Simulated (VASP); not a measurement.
# TaMn2 (P4_2/mmc) in VASP: notebook

TaMn2 is run at these levels: PBE; tasks: single point.

Everything below comes from runs of VASP 6.6.1. Logs are shortened: lines on timing, memory, paths and dates and some standing lists are left out, and cuts for length are marked.

## (1) The cell of the first run

The structure is tetragonal, space group P4_2/mmc (No. 131). Conventional cell: a = 4.243 Å, b = 4.243 Å, c = 5.151 Å, α = 90.00°, β = 90.00°, γ = 90.00°. Ta (site symmetry -4m2) has 2 Ta at 2.58 Å and 8 Mn at 2.69 Å within 3.4 Å. Mn (site symmetry m2m) has 2 Mn at 2.06 to 2.19 Å and 4 Ta at 2.69 Å within 2.7 Å.

The cell was generated, and may not be a known phase.

## (2) Single point, PBE, collinear spin, ferromagnetic start

Contents of INCAR:

```
ALGO = Normal
EDIFF = 1E-6
ENCUT = 500
GGA = PE
GGA_COMPAT = F
ISIF = 2
ISMEAR = 0
ISPIN = 2
LASPH = T
LCHARG = F
LMAXMIX = 4
LORBIT = 11
LREAL = F
LWAVE = F
MAGMOM = 0 0 4 4 4 4
NBANDS = 50
NELM = 200
PREC = Accurate
SIGMA = 0.1
```

Contents of KPOINTS:

```
k-points
0
Gamma
  4 4 4
```

Contents of POSCAR:

```
TaMn2
1.0
    4.2434940947      0.0000000000      0.0000000000
    0.0000000000      4.2434940947      0.0000000000
    0.0000000000      0.0000000000      5.1514586943
Ta Mn
2 4
Direct
    0.5000000000      0.5000000000      0.1266468741
    0.5000000000      0.5000000000      0.6266468741
    0.7424594665      0.0000000000      0.3766627629
    0.2575405335      0.0000000000      0.3766627629
    0.0000000000      0.7424594665      0.8766627629
    0.0000000000      0.2575405335      0.8766627629
```

Potentials or basis: VASP PAW PBE potentials, release 64 (Ta_pv, Mn_pv).

Launch:

```sh
$ cat potpaw_PBE.64/Ta_pv/POTCAR potpaw_PBE.64/Mn_pv/POTCAR > POTCAR
$ mpirun -np 1 vasp_std > vasp.out
```

OUTCAR:

```text
EDIFF = 1E-6
   ENCUT = 500
   GGA = PE
   ISIF = 2
   ISMEAR = 0
   ISPIN = 2
   LASPH = T
   LORBIT = 11
   LREAL = F
   NELM = 200
   PREC = Accurate

 ion  position               nearest neighbor table
   1  0.500  0.500  0.127-   2 2.58   2 2.58   6 2.69   5 2.69   5 2.69   6 2.69   3 2.69   4 2.69
                             4 2.69   3 2.69
   2  0.500  0.500  0.627-   1 2.58   1 2.58   4 2.69   3 2.69   3 2.69   4 2.69   6 2.69   5 2.69
                             5 2.69   6 2.69
   3  0.742  0.000  0.377-   4 2.06   4 2.19   2 2.69   2 2.69   1 2.69   1 2.69   5 3.00   6 3.00
                             5 3.00   6 3.00
   4  0.258  0.000  0.377-   3 2.06   3 2.19   2 2.69   2 2.69   1 2.69   1 2.69   6 3.00   5 3.00
                             6 3.00   5 3.00
   5  0.000  0.742  0.877-   6 2.06   6 2.19   1 2.69   1 2.69   2 2.69   2 2.69   3 3.00   4 3.00
                             4 3.00   3 3.00
   6  0.000  0.258  0.877-   5 2.06   5 2.19   1 2.69   1 2.69   2 2.69   2 2.69   4 3.00   4 3.00
                             3 3.00   3 3.00

  LATTYP: Found a simple tetragonal cell.
 ALAT       =     4.2434940947
 C/A-ratio  =     1.2139662691

  Lattice vectors:

 A1 = (   4.2434940947,   0.0000000000,   0.0000000000)
 A2 = (   0.0000000000,   4.2434940947,   0.0000000000)
 A3 = (   0.0000000000,   0.0000000000,   5.1514586943)

Analysis of symmetry for initial positions (statically):
=====================================================================
 Subroutine PRICEL returns:
 Original cell was already a primitive cell.

 Routine SETGRP: Setting up the symmetry group for a
 simple tetragonal supercell.

 Subroutine GETGRP returns: Found  8 space group operations
 (whereof  4 operations were pure point group operations)
 out of a pool of 16 trial point group operations.

The static configuration has the point symmetry C_2v.
 The point group associated with its full space group is C_4v.

Analysis of symmetry for dynamics (positions and initial velocities):
=====================================================================
 Subroutine PRICEL returns:
 Original cell was already a primitive cell.

 Routine SETGRP: Setting up the symmetry group for a
 simple tetragonal supercell.

 Subroutine GETGRP returns: Found  8 space group operations
 (whereof  4 operations were pure point group operations)
 out of a pool of 16 trial point group operations.

The dynamic configuration has the point symmetry C_2v.
 The point group associated with its full space group is C_4v.

Analysis of structural, dynamic, and magnetic symmetry:
=====================================================================
 Subroutine PRICEL returns:
 Original cell was already a primitive cell.

 Routine SETGRP: Setting up the symmetry group for a
 simple tetragonal supercell.

 Subroutine GETGRP returns: Found  8 space group operations
 (whereof  4 operations were pure point group operations)
 out of a pool of 16 trial point group operations.

The overall configuration has the point symmetry C_2v.
 The point group associated with its full space group is C_4v.

 Subroutine INISYM returns: Found  8 space group operations
 (whereof  4 operations are pure point group operations),
 and found     1 'primitive' translations

----------------------------------------------------------------------------------------

                                     Primitive cell

  volume of cell :      92.7636

  direct lattice vectors                    reciprocal lattice vectors
     4.243494095  0.000000000  0.000000000     0.235654858  0.000000000  0.000000000
     0.000000000  4.243494095  0.000000000     0.000000000  0.235654858  0.000000000
     0.000000000  0.000000000  5.151458694     0.000000000  0.000000000  0.194119774

  length of vectors
     4.243494095  4.243494095  5.151458694     0.235654858  0.235654858  0.194119774

  position of ions in fractional coordinates (direct lattice)
     0.500000000  0.500000000  0.126646874
     0.500000000  0.500000000  0.626646874
     0.742459467  0.000000000  0.376662763
[... 46 lines left out ...]
  0.500000  0.500000  0.000000      1.000000
[... 10 lines left out ...]
  0.500000  0.250000  0.500000      4.000000
  0.500000  0.500000  0.500000      1.000000
   k-points           NKPTS =     18   k-points in BZ     NKDIM =     18   number of bands    NBANDS=     50
   number of dos      NEDOS =    301   number of ions     NIONS =      6
   total plane-waves  NPLWV =  40960
   dimension x,y,z NGX =    32 NGY =   32 NGZ =   40
   dimension x,y,z NGXF=    64 NGYF=   64 NGZF=   80
   ions per type =               2   4
   NGX,Y,Z   is equivalent  to a cutoff of  12.54, 12.54, 12.91 a.u.
   NGXF,Y,Z  is equivalent  to a cutoff of  25.07, 25.07, 25.82 a.u.
 SYSTEM =  unknown system
   PREC   = accura    normal or accurate (medium, high low for compatibility)
   ISTART =      0    job   : 0-new  1-cont  2-samecut
   ICHARG =      2    charge: 1-file 2-atom 10-const
   ISPIN  =      2    spin polarized calculation?
   LNONCOLLINEAR =      F non collinear calculations
   LSORBIT =      F    spin-orbit coupling
   LASPH  =      T    aspherical Exc in radial PAW
   ENCUT  =  500.0 eV  36.75 Ry    6.06 a.u.   7.74  7.74  9.39*2*pi/ulx,y,z
   NELM   =    200;   NELMIN=  2; NELMDL= -5     # of ELM steps
   EDIFF  = 0.1E-05   stopping-criterion for ELM
   LREAL  =      F    real-space projection
   EDIFFG = 0.1E-04   stopping-criterion for IOM
   NSW    =      0    number of steps for IOM
   IBRION =     -1    ionic relax: 0-MD 1-quasi-New 2-CG
   NFREE  =      0    steps in history (QN), initial steepest desc. (CG)
   ISIF   =      2    stress and relaxation
   ISYM   =      2    0-nonsym 1-usesym 2-fastsym
   POTIM  = 0.5000    time-step for ionic-motion
   TEBEG  =    0.0;   TEEND  =   0.0 temperature during run
   PSTRESS=    0.0 pullay stress
   NELECT =      74.0000    total number of electrons
   NUPDOWN=      -1.0000    fix difference up-down
   EMIN   =  10.00;   EMAX   =-10.00  energy-range for DOS
   EFERMI =   0.00;   METHOD = LEGACY
   ISMEAR =     0;   SIGMA  =   0.10  broadening in eV -4-tet -1-fermi 0-gaus
   EFERMI_NEDOS =   21; number of points for ismear=-14 and -15
   IALGO  =     38    algorithm
   IMIX   =      4    mixing-type and parameters
     AMIX     =   0.40;   BMIX     =  1.00
     AMIX_MAG =   1.60;   BMIX_MAG =  1.00
  volume/ion in A,a.u.               =      15.46       104.33
  Fermi-wavevector in a.u.,A,eV,Ry     =   1.518307  2.869184 31.364914  2.305256
  Thomas-Fermi vector in A             =   2.627445
   LORBIT       =     11    0 simple, 1 ext, 2 COOP (PROOUT), +10 PAW based schemes
   GGA     = PE    functional components
   LHFCALC =     F    Hartree Fock is set to
   AEXX    =    0.0000 exact exchange contribution
   IVDW    =     0    specifies the selected vdW correction
   LEPSILON=     F    determine dielectric tensor
   LRPA    =     F    only Hartree local field effects (RPA)
 spin polarized calculation
 Gauss-broadening in eV      SIGMA  =   0.10
  energy-cutoff  :      500.00
  volume of cell :       92.76
 maximum number of plane-waves:      2380
 NGX is ok and might be reduce to    32
   NGX = 15   NGY = 15   NGZ = 19

 number of electron      74.0000000 magnetization      16.0000000

 number of electron      73.9999968 magnetization       0.0003073

 Free energy of the ion-electron system (eV)
  ---------------------------------------------------
  ext. energy  EPLUGINS =         0.00000000
  ---------------------------------------------------
  free energy    TOTEN  =       -54.94356245 eV

  energy without entropy =      -54.90624337  energy(sigma->0) =      -54.92490291

 E-fermi :   6.5921     XC(G=0): -12.2950

 val. band max:        6.5812729014   @ k =   0.5000   0.0000   0.2500
 cond. band min:       6.6345641498   @ k =   0.0000   0.0000   0.0000
 fundamental gap:      0.0532912484
 Fermi energy:         6.5921434897

 spin component 1

 k-point     1 :       0.0000    0.0000    0.0000
  band No.  band energies     occupation
      1     -42.3822      1.00000
      2     -42.3687      1.00000
      3     -41.3520      1.00000
      4     -41.2750      1.00000
      5     -41.2532      1.00000
      6     -41.2532      1.00000
[... 925 lines left out ...]
     48       9.5380      0.00000
     49       9.8523      0.00000
 Fermi energy:         6.5921434897

 spin component 2

 k-point     1 :       0.0000    0.0000    0.0000
  band No.  band energies     occupation
      1     -42.3821      1.00000
      2     -42.3687      1.00000
      3     -41.3519      1.00000
      4     -41.2749      1.00000
      5     -41.2531      1.00000
      6     -41.2531      1.00000
[... 925 lines left out ...]
     48       9.5381      0.00000
     49       9.8523      0.00000
 [bands above 49 left out]

------------------------ aborting loop because EDIFF is reached ----------------------------------------

  FORCE on cell =-STRESS in cart. coord.  units (eV):
  Direction    XX          YY          ZZ          XY          YZ          ZX
  --------------------------------------------------------------------------------------
  -------------------------------------------------------------------------------------
  Total        0.2044606      0.2044606      0.2404984      0.0000000      0.0000000      0.0000000
  in kB        3.5313671      3.5313671      4.1537973      0.0000000      0.0000000      0.0000000
  external PRESSURE =       3.7388438 kB  Pullay stress =       0.0000000 kB

 VOLUME and BASIS-vectors are now :
 -----------------------------------------------------------------------------
  energy-cutoff  :      500.00
  volume of cell :       92.76
      direct lattice vectors                 reciprocal lattice vectors
     4.243494095  0.000000000  0.000000000     0.235654858  0.000000000  0.000000000
     0.000000000  4.243494095  0.000000000     0.000000000  0.235654858  0.000000000
     0.000000000  0.000000000  5.151458694     0.000000000  0.000000000  0.194119774

 POSITION                                       TOTAL-FORCE (eV/Angst)
 -----------------------------------------------------------------------------------
      2.12175      2.12175      0.65242         0.000000      0.000000     -0.000298
      2.12175      2.12175      3.22815         0.000000      0.000000     -0.000298
      3.15062      0.00000      1.94036         0.125441      0.000000      0.000149
      1.09287      0.00000      1.94036        -0.125441      0.000000      0.000149
      0.00000      3.15062      4.51609         0.000000      0.125441      0.000149
      0.00000      1.09287      4.51609         0.000000     -0.125441      0.000149
 -----------------------------------------------------------------------------------
    total drift:                                0.000000      0.000000      0.003604

  FREE ENERGIE OF THE ION-ELECTRON SYSTEM (eV)
  ---------------------------------------------------
  free  energy   TOTEN  =       -54.9435624488 eV

  energy  without entropy=      -54.9062433733  energy(sigma->0) =      -54.92490291

 total charge

# of ion       s       p       d       tot
------------------------------------------
    1        0.407   6.159   2.460   9.026
    2        0.407   6.159   2.460   9.026
    3        0.424   6.303   5.243  11.970
    4        0.424   6.303   5.243  11.970
    5        0.424   6.303   5.243  11.970
    6        0.424   6.303   5.243  11.970
--------------------------------------------------
tot          2.510  37.530  25.891  65.931

 magnetization (x)

# of ion       s       p       d       tot
------------------------------------------
    1       -0.000   0.000  -0.000  -0.000
    2       -0.000   0.000  -0.000  -0.000
    3        0.000   0.000   0.000   0.000
    4        0.000   0.000   0.000   0.000
    5        0.000   0.000   0.000   0.000
    6        0.000   0.000   0.000   0.000
--------------------------------------------------
tot          0.000   0.000   0.000   0.000
```

It took 5 min on 1 thread of Oxide Virtual Turin-like, shared host; peak memory 0.26 GiB.

What came out:

```yaml
Free_energy: -54.9436 eV
Pressure: 0.4 GPa
Largest_force: 0.125 eV/Å
Band_gap_on_the_k_mesh: zero (filled and empty bands overlap)
Net_moment: 0.00 μB per cell
Valence_electrons_inside_the_program's_atomic_spheres: Ta 9.03; Mn 11.97
```

Forces on the atoms (eV/Å):
```
Ta   0.000  0.000  0.000
Ta   0.000  0.000  0.000
Mn   0.125  0.000  0.000
Mn  -0.125  0.000  0.000
Mn   0.000  0.125  0.000
Mn   0.000 -0.125  0.000
```

Levels at points of the mesh, in eV from the Fermi level:
Spin up:
```
           k point  band 33  band 34  band 35  band 36  band 37  band 38  band 39  band 40  band 41  band 42
(0.00, 0.00, 0.00)    -1.33    -1.10    -0.06     0.04     0.07     0.07     0.63     1.15     1.15     1.55
(0.50, 0.00, 0.00)    -1.04    -0.98    -0.68    -0.57    -0.45     0.15     0.40     0.42     0.83     1.49
(0.50, 0.50, 0.00)    -1.13    -0.82    -0.76    -0.76    -0.47    -0.39    -0.12     0.17     0.30     0.30
(0.00, 0.00, 0.50)    -1.23    -1.23    -0.22    -0.22     0.33     0.33     0.81     0.81     1.46     1.46
(0.50, 0.00, 0.50)    -0.95    -0.76    -0.60    -0.38    -0.12    -0.07     0.34     0.35     0.54     1.11
(0.50, 0.50, 0.50)    -1.23    -1.23    -1.05    -1.05    -0.54    -0.54     0.07     0.07     0.52     0.52
```
Spin down:
| k point | band 34 | band 35 | band 36 | band 37 | band 38 | band 39 | band 40 | band 41 |
| --- | --- | --- | --- | --- | --- | --- | --- | --- |
| (0.00, 0.00, 0.00) | -1.10 | -0.06 | 0.04 | 0.07 | 0.07 | 0.63 | 1.15 | 1.15 |
| (0.50, 0.00, 0.00) | -0.98 | -0.68 | -0.57 | -0.45 | 0.15 | 0.40 | 0.42 | 0.83 |
| (0.50, 0.50, 0.00) | -0.82 | -0.76 | -0.76 | -0.47 | -0.39 | -0.12 | 0.17 | 0.30 |
| (0.00, 0.00, 0.50) | -1.23 | -0.22 | -0.22 | 0.33 | 0.33 | 0.81 | 0.81 | 1.46 |
| (0.50, 0.00, 0.50) | -0.76 | -0.60 | -0.38 | -0.12 | -0.07 | 0.34 | 0.35 | 0.54 |
| (0.50, 0.50, 0.50) | -1.23 | -1.05 | -1.05 | -0.54 | -0.54 | 0.07 | 0.07 | 0.52 |

Caveat: the k points lie up to 0.37 Å⁻¹ apart, too coarse for converged energies and pressures of a metal; atoms lie so close that the PAW spheres overlap strongly, which falsifies energies and pressures; the moments typed at the start vanished in this run; spin-orbit coupling is left out, which moves the levels of the heavy elements.

## (3) Single point, PBE

Contents of INCAR:

```
  PREC = Accurate
  ENCUT = 500
  EDIFF = 1E-6
  ISMEAR = 0
  SIGMA = 0.1
  LREAL = F
  LASPH = T
  NELM = 120
  ALGO = Normal
  ISIF = 2
  LWAVE = F
  LCHARG = T
  GGA = PE
  LELF = T
  LVHAR = T
  NBANDS = 46
  GGA_COMPAT = F
```

Contents of KPOINTS:

```
Automatic mesh
0
Gamma
  10 10 8
```

Contents of POSCAR:

```
TaMn2
1.0
    4.2498490916      0.0000000000      0.0000000000
    0.0000000000      4.2498490916      0.0000000000
    0.0000000000      0.0000000000      5.1375953297
Ta Mn
2 4
Direct
    0.5000000000      0.5000000000      0.7500000000
    0.5000000000      0.5000000000      0.2500000000
    0.7425344617      0.0000000000      0.0000000000
    0.2574655383      0.0000000000      0.0000000000
    0.0000000000      0.7425344617      0.5000000000
    0.0000000000      0.2574655383      0.5000000000
```

Potentials or basis: VASP PAW PBE potentials, release 64 (Ta_pv, Mn_pv).

Launch:

```sh
$ cat potpaw_PBE.64/Ta_pv/POTCAR potpaw_PBE.64/Mn_pv/POTCAR > POTCAR
$ mpirun -np 1 vasp_std > vasp.out
```

Wall time 10 min (1 thread of Oxide Virtual Turin-like, shared host); peak memory 0.4 GiB.

It converged, with:

- Free energy: -54.8644 eV
- Pressure: 0.3 GPa
- Largest force: 0.118 eV/Å
- Band gap on the k mesh: zero (bands 37 and 38 overlap by 1.08 eV)

Forces in eV/Å, atoms in the order of the input:
```
Ta   0.000  0.000  0.000
Ta   0.000  0.000  0.000
Mn   0.118  0.000  0.000
Mn  -0.118  0.000  0.000
Mn   0.000  0.118  0.000
Mn   0.000 -0.118  0.000
```

Levels at points of the mesh, in eV from the Fermi level:
| k point | band 34 | band 35 | band 36 | band 37 | band 38 | band 39 | band 40 | band 41 |
| --- | --- | --- | --- | --- | --- | --- | --- | --- |
| (0.00, 0.00, 0.00) | -1.09 | -0.08 | 0.03 | 0.04 | 0.04 | 0.63 | 1.15 | 1.15 |
| (0.50, 0.00, 0.00) | -0.99 | -0.69 | -0.58 | -0.46 | 0.16 | 0.38 | 0.41 | 0.82 |
| (0.50, 0.50, 0.00) | -0.85 | -0.76 | -0.76 | -0.46 | -0.40 | -0.14 | 0.16 | 0.29 |
| (0.00, 0.00, 0.50) | -1.23 | -0.22 | -0.22 | 0.33 | 0.33 | 0.80 | 0.80 | 1.44 |
| (0.50, 0.00, 0.50) | -0.76 | -0.62 | -0.38 | -0.12 | -0.08 | 0.33 | 0.34 | 0.53 |
| (0.50, 0.50, 0.50) | -1.25 | -1.06 | -1.06 | -0.57 | -0.57 | 0.06 | 0.06 | 0.52 |

Caveat: atoms lie so close that the PAW spheres overlap strongly, which falsifies energies and pressures; spin-orbit coupling is left out, which moves the levels of the heavy elements; the run has no spin polarisation.

## (4) Single point, PBE

Contents of INCAR:

```
SYSTEM = TaMn2
PREC     = Accurate       ! precision mode
ENCUT    = 500            ! plane-wave cutoff, eV
EDIFF    = 1E-6           ! SCF threshold, eV
ISMEAR   = 1              ! smearing method
SIGMA    = 0.1            ! smearing width, eV
LREAL    = .FALSE.        ! projectors in reciprocal space
LASPH    = .TRUE.         ! aspherical terms in the spheres
NELM     = 120            ! most SCF steps
ALGO     = Normal         ! electronic algorithm
ISIF     = 2              ! what is computed and relaxed
LWAVE    = .FALSE.        ! write WAVECAR
LCHARG   = .FALSE.        ! write CHGCAR
GGA      = PE             ! functional
NBANDS   = 46             ! bands
GGA_COMPAT= .FALSE.
```

Contents of KPOINTS:

```
Automatic mesh
0
G
  10 10 8
  0 0 0
```

POSCAR is that of step 3.

Launch:

```sh
$ cat potpaw_PBE.64/Ta_pv/POTCAR potpaw_PBE.64/Mn_pv/POTCAR > POTCAR
$ mpirun -np 1 vasp_std > vasp.out
```

Run time: 8.3 min. Hardware: 1 thread of Oxide Virtual Turin-like, shared host; peak memory 0.4 GiB.

It converged, with:

| Quantity | Value |
| --- | --- |
| Free energy | -54.8459 eV |
| Pressure | 0.3 GPa |
| Largest force | 0.118 eV/Å |
| Band gap on the k mesh | zero (bands 37 and 38 overlap by 1.07 eV) |

Forces on the atoms (eV/Å):
```
Ta   0.000  0.000  0.000
Ta   0.000  0.000  0.000
Mn   0.118  0.000  0.000
Mn  -0.118  0.000  0.000
Mn   0.000  0.118  0.000
Mn   0.000 -0.118  0.000
```

Stress tensor (GPa, compression positive):
```
0.35 0.00 0.00
0.00 0.35 0.00
0.00 0.00 0.18
```

Levels at points of the mesh, in eV from the Fermi level:
| k point | band 34 | band 35 | band 36 | band 37 | band 38 | band 39 | band 40 | band 41 |
| --- | --- | --- | --- | --- | --- | --- | --- | --- |
| (0.00, 0.00, 0.00) | -1.09 | -0.08 | 0.03 | 0.04 | 0.04 | 0.62 | 1.15 | 1.15 |
| (0.50, 0.00, 0.00) | -0.99 | -0.69 | -0.58 | -0.46 | 0.16 | 0.38 | 0.41 | 0.82 |
| (0.50, 0.50, 0.00) | -0.85 | -0.76 | -0.76 | -0.46 | -0.40 | -0.14 | 0.15 | 0.29 |
| (0.00, 0.00, 0.50) | -1.23 | -0.22 | -0.22 | 0.33 | 0.33 | 0.80 | 0.80 | 1.44 |
| (0.50, 0.00, 0.50) | -0.76 | -0.62 | -0.38 | -0.12 | -0.08 | 0.33 | 0.34 | 0.53 |
| (0.50, 0.50, 0.50) | -1.25 | -1.06 | -1.06 | -0.57 | -0.57 | 0.06 | 0.06 | 0.52 |

Caveat: atoms lie so close that the PAW spheres overlap strongly, which falsifies energies and pressures; spin-orbit coupling is left out, which moves the levels of the heavy elements; the run has no spin polarisation. Spin polarisation is off, so any magnetic state and its effect on volume and gap are missing.

The gap in the log of VASP goes by the Fermi energy; the results here count the filled bands.